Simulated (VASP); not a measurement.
# SrSO (I4mm) in VASP: single point with r2SCAN

Aim: the single point of SrSO with r2SCAN.

All numbers are computed with VASP 6.6.1; they aren't measurements. Logs are shortened: lines on timing, memory, paths and dates and some standing lists are left out, and cuts for length are marked.

### Step 1. The cell of the first run

Symmetry: I4mm, No. 107, tetragonal system. Conventional cell: a = 4.153 Å, b = 4.153 Å, c = 7.234 Å, α = 90.00°, β = 90.00°, γ = 90.00°. Sr (site symmetry 4mm) has 5 O at 2.36 to 3.19 Å and 5 S at 2.97 to 3.20 Å within 3.2 Å. Within 2.2 Å of S (site symmetry 4mm) lie 1 O at 1.67 Å. Within 2.2 Å of O (site symmetry 4mm) lie 1 S at 1.67 Å.

### Step 2. Single point, r2SCAN

POSCAR

```
SrSO
1.0
    4.1531121500      0.0000000000      0.0000000000
    0.0000000000      7.2344728370      0.0000000000
    2.0765560750      3.6172364190      2.0765560750
Sr S O
1 1 1
Direct
    0.0000000000      0.9616326668      0.0000000000
    0.0000000000      0.4035464785      0.0000000000
    0.0000000000      0.6348208547      0.0000000000
```

INCAR.step1

```
SYSTEM = SrSO
PREC     = Accurate       ! precision mode
ENCUT    = 520            ! plane-wave cutoff, eV
ISMEAR   = 0              ! smearing method
SIGMA    = 0.01           ! smearing width, eV
LREAL    = .FALSE.        ! projectors in reciprocal space
LASPH    = .TRUE.         ! aspherical terms in the spheres
NELM     = 100            ! most SCF steps
NBANDS   = 18             ! bands
GGA      = PE             ! functional
ALGO     = Normal         ! electronic algorithm
EDIFF    = 1E-4           ! SCF threshold, eV
LWAVE    = .TRUE.         ! write WAVECAR
LCHARG   = .FALSE.        ! write CHGCAR
```

INCAR.step2

```
SYSTEM = SrSO
PREC     = Accurate       ! precision mode
ENCUT    = 520            ! plane-wave cutoff, eV
EDIFF    = 1E-7           ! SCF threshold, eV
ISMEAR   = 0              ! smearing method
SIGMA    = 0.01           ! smearing width, eV
LREAL    = .FALSE.        ! projectors in reciprocal space
LASPH    = .TRUE.         ! aspherical terms in the spheres
NELM     = 100            ! most SCF steps
ALGO     = Normal         ! electronic algorithm
ISIF     = 2              ! what is computed and relaxed
LWAVE    = .FALSE.        ! write WAVECAR
LCHARG   = .TRUE.         ! write CHGCAR
METAGGA  = R2SCAN         ! meta-GGA
LMIXTAU  = .TRUE.       
LELF     = .TRUE.         ! ELF
LVHAR    = .TRUE.       
NBANDS   = 18             ! bands
ISTART   = 1
```

KPOINTS

```
regular mesh
0
G
  12 12 12
  0 0 0
```

Potentials or basis: VASP PAW PBE potentials, release 64 (Sr_sv, S, O).

Command:

```
$ cat potpaw_PBE.64/Sr_sv/POTCAR potpaw_PBE.64/S/POTCAR potpaw_PBE.64/O/POTCAR > POTCAR
$ cp INCAR.step1 INCAR
$ mpirun -np 1 vasp_std > vasp.out
$ cp INCAR.step2 INCAR
$ mpirun -np 1 vasp_std > vasp.out
```

OUTCAR:

```text
SYSTEM = SrSO
   PREC = Accurate
   ENCUT = 520
   EDIFF = 1E-7
   ISMEAR = 0
   LREAL = .FALSE.
   LASPH = .TRUE.
   NELM = 100
   ISIF = 2
   METAGGA = R2SCAN
   ISTART = 1

 ion  position               nearest neighbor table
   1  0.000  0.962  0.000-   3 2.36   2 2.97   2 2.97   2 2.97   2 2.97   3 3.19   3 3.19   3 3.19
                             3 3.19   2 3.20
   2  0.000  0.404  0.000-   3 1.67   1 2.97   1 2.97   1 2.97   1 2.97   1 3.20
   3  0.000  0.635  0.000-   2 1.67   1 2.36   1 3.19   1 3.19   1 3.19   1 3.19

  LATTYP: Found a body centered tetragonal cell.
 ALAT       =     4.1531121500
 C/A-ratio  =     1.7419401585

  Lattice vectors:

 A1 = (   2.0765560750,   3.6172364180,  -2.0765560750)
 A2 = (  -2.0765560750,   3.6172364190,   2.0765560750)
 A3 = (   2.0765560750,  -3.6172364180,   2.0765560750)

Analysis of symmetry for initial positions (statically):
=====================================================================
 Subroutine PRICEL returns:
 Original cell was already a primitive cell.

 Routine SETGRP: Setting up the symmetry group for a
 body centered tetragonal supercell.

 Subroutine GETGRP returns: Found  8 space group operations
 (whereof  8 operations were pure point group operations)
 out of a pool of 16 trial point group operations.

The static configuration has the point symmetry C_4v.

Analysis of symmetry for dynamics (positions and initial velocities):
=====================================================================
 Subroutine PRICEL returns:
 Original cell was already a primitive cell.

 Routine SETGRP: Setting up the symmetry group for a
 body centered tetragonal supercell.

 Subroutine GETGRP returns: Found  8 space group operations
 (whereof  8 operations were pure point group operations)
 out of a pool of 16 trial point group operations.

The dynamic configuration has the point symmetry C_4v.

 Subroutine INISYM returns: Found  8 space group operations
 (whereof  8 operations are pure point group operations),
 and found     1 'primitive' translations

----------------------------------------------------------------------------------------

                                     Primitive cell

  volume of cell :      62.3913

  direct lattice vectors                    reciprocal lattice vectors
[... 87 lines left out ...]
   ENCUT  =  520.0 eV  38.22 Ry    6.18 a.u.   7.72 13.45  8.66*2*pi/ulx,y,z
   NELM   =    100;   NELMIN=  2; NELMDL=  0     # of ELM steps
   EDIFF  = 0.1E-06   stopping-criterion for ELM
   LREAL  =      F    real-space projection
   EDIFFG = 0.1E-05   stopping-criterion for IOM
   NSW    =      0    number of steps for IOM
   IBRION =     -1    ionic relax: 0-MD 1-quasi-New 2-CG
   NFREE  =      0    steps in history (QN), initial steepest desc. (CG)
   ISIF   =      2    stress and relaxation
   ISYM   =      2    0-nonsym 1-usesym 2-fastsym
   POTIM  = 0.5000    time-step for ionic-motion
   TEBEG  =    0.0;   TEEND  =   0.0 temperature during run
   PSTRESS=    0.0 pullay stress
   NELECT =      22.0000    total number of electrons
   NUPDOWN=      -1.0000    fix difference up-down
   EMIN   =  10.00;   EMAX   =-10.00  energy-range for DOS
   EFERMI =   0.00;   METHOD = LEGACY
   ISMEAR =     0;   SIGMA  =   0.01  broadening in eV -4-tet -1-fermi 0-gaus
   EFERMI_NEDOS =   21; number of points for ismear=-14 and -15
   IALGO  =     38    algorithm
   IMIX   =      4    mixing-type and parameters
     AMIX     =   0.40;   BMIX     =  1.00
     AMIX_MAG =   1.60;   BMIX_MAG =  1.00
  volume/ion in A,a.u.               =      20.80       140.35
  Fermi-wavevector in a.u.,A,eV,Ry     =   1.156576  2.185612 18.200091  1.337669
  Thomas-Fermi vector in A             =   2.293195
   LORBIT       =      0    0 simple, 1 ext, 2 COOP (PROOUT), +10 PAW based schemes
   METAGGA = R2SCAN    functional components
   LHFCALC =     F    Hartree Fock is set to
   AEXX    =    0.0000 exact exchange contribution
   IVDW    =     0    specifies the selected vdW correction
   LEPSILON=     F    determine dielectric tensor
   LRPA    =     F    only Hartree local field effects (RPA)
 non-spin polarized calculation
 Gauss-broadening in eV      SIGMA  =   0.01
  energy-cutoff  :      520.00
  volume of cell :       62.39
 maximum number of plane-waves:      1693
   NGX = 15   NGY = 27   NGZ = 17

 number of electron      21.9999998 magnetization

 Free energy of the ion-electron system (eV)
  ---------------------------------------------------
  ext. energy  EPLUGINS =         0.00000000
  ---------------------------------------------------
  free energy    TOTEN  =       -34.32325491 eV

  energy without entropy =      -34.32325491  energy(sigma->0) =      -34.32325491

 E-fermi :   3.0981     XC(G=0):  -9.5968

 val. band max:        3.0333903406   @ k =   0.0000   0.0000   0.5000
 cond. band min:       4.4243894703   @ k =   0.0000  -0.3333   0.3333
 fundamental gap:      1.3909991297
 Fermi energy:         3.0980854475

 k-point     1 :       0.0000    0.0000    0.0000
  band No.  band energies     occupation
      1     -33.1166      2.00000
      2     -17.7300      2.00000
      3     -14.4896      2.00000
      4     -14.4896      2.00000
      5     -14.4702      2.00000
      6      -8.9816      2.00000
[... 481 lines left out ...]
      5     -14.3902      2.00000
      6      -8.9504      2.00000
[... 10 lines left out ...]
     17      10.5512      0.00000
     18      11.6977      0.00000

 [... further k-points ...]

------------------------ aborting loop because EDIFF is reached ----------------------------------------

  FORCE on cell =-STRESS in cart. coord.  units (eV):
  Direction    XX          YY          ZZ          XY          YZ          ZX
  --------------------------------------------------------------------------------------
  -------------------------------------------------------------------------------------
  Total        0.0474892      0.0904086      0.0474892      0.0000000      0.0000000      0.0000000
  in kB        1.2194972      2.3216478      1.2194972      0.0000000      0.0000000      0.0000000
  external PRESSURE =       1.5868807 kB  Pullay stress =       0.0000000 kB

 VOLUME and BASIS-vectors are now :
 -----------------------------------------------------------------------------
  energy-cutoff  :      520.00
  volume of cell :       62.39
      direct lattice vectors                 reciprocal lattice vectors
     4.153112150  0.000000000  0.000000000     0.240783288  0.000000000 -0.240783288
     0.000000000  7.234472837  0.000000000     0.000000000  0.138227072 -0.240783288
     2.076556075  3.617236419  2.076556075     0.000000000  0.000000000  0.481566577

 POSITION                                       TOTAL-FORCE (eV/Angst)
 -----------------------------------------------------------------------------------
      0.00000      6.95691      0.00000         0.000000      0.039852      0.000000
      0.00000      2.91945      0.00000         0.000000      0.004772      0.000000
      0.00000      4.59259      0.00000        -0.000000     -0.044624      0.000000
 -----------------------------------------------------------------------------------
    total drift:                               -0.000000      0.000058      0.000004

  FREE ENERGIE OF THE ION-ELECTRON SYSTEM (eV)
  ---------------------------------------------------
  free  energy   TOTEN  =       -34.3232549148 eV

  energy  without entropy=      -34.3232549148  energy(sigma->0) =      -34.32325491
```

OUTCAR.step1:

```text
SYSTEM = SrSO
   PREC = Accurate
   ENCUT = 520
   ISMEAR = 0
   LREAL = .FALSE.
   LASPH = .TRUE.
   NELM = 100
[... 729 lines left out ...]
      0.00000      6.95691      0.00000        -0.000000     -0.070509      0.000000
      0.00000      2.91945      0.00000         0.000000     -0.146948     -0.000000
      0.00000      4.59259      0.00000        -0.000000      0.217457     -0.000000
 -----------------------------------------------------------------------------------
    total drift:                               -0.000001      0.004088      0.000001

  FREE ENERGIE OF THE ION-ELECTRON SYSTEM (eV)
  ---------------------------------------------------
  free  energy   TOTEN  =       -15.3667527517 eV

  energy  without entropy=      -15.3667527517  energy(sigma->0) =      -15.36675275
```

OSZICAR.step1:

```text
N       E                     dE             d eps       ncg     rms          rms(c)
DAV:   1     0.105797491242E+03    0.10580E+03   -0.10933E+04  5868   0.112E+03
DAV:   2    -0.102959599461E+02   -0.11609E+03   -0.11302E+03  7618   0.232E+02
DAV:   3    -0.168738928663E+02   -0.65779E+01   -0.65555E+01  9822   0.501E+01
DAV:   4    -0.169446522737E+02   -0.70759E-01   -0.70691E-01  8066   0.469E+00
DAV:   5    -0.169461349197E+02   -0.14826E-02   -0.14825E-02  8434   0.546E-01    0.199E+01
DAV:   6    -0.154548953433E+02    0.14912E+01   -0.79574E+00  6284   0.199E+01    0.127E+01
DAV:   7    -0.153667437533E+02    0.88152E-01   -0.70089E-01  7618   0.634E+00    0.658E+00
DAV:   8    -0.153675742421E+02   -0.83049E-03   -0.22270E-01  7894   0.329E+00    0.106E+00
DAV:   9    -0.153652061132E+02    0.23681E-02   -0.28457E-02  7960   0.123E+00    0.387E-01
DAV:  10    -0.153663230558E+02   -0.11169E-02   -0.68199E-03  6822   0.502E-01    0.148E-01
DAV:  11    -0.153666917167E+02   -0.36866E-03   -0.38550E-04  7298   0.137E-01    0.110E-01
DAV:  12    -0.153667527517E+02   -0.61035E-04   -0.12118E-04  5514   0.815E-02
   1 F= -.15366753E+02 E0= -.15366753E+02  d E =-.350305E-83
```

It took 18 min on 1 thread of Intel Xeon Platinum 8259CL at 2.50GHz (Skylake/Cascade Lake), shared host; peak memory 0.39 GiB.

Results:

```
Free energy            : -34.3233 eV
Pressure               : 0.2 GPa
Largest force          : 0.045 eV/Å
Band gap on the k mesh : 1.39 eV (least direct gap 1.60 eV)
```

Forces on the atoms (eV/Å):
```
Sr   0.000  0.040  0.000
S    0.000  0.005  0.000
O    0.000 -0.045  0.000
```

Caveat: the PAW data sets were made with another functional, which shifts forces and pressure a little. A k mesh can miss the band edges.
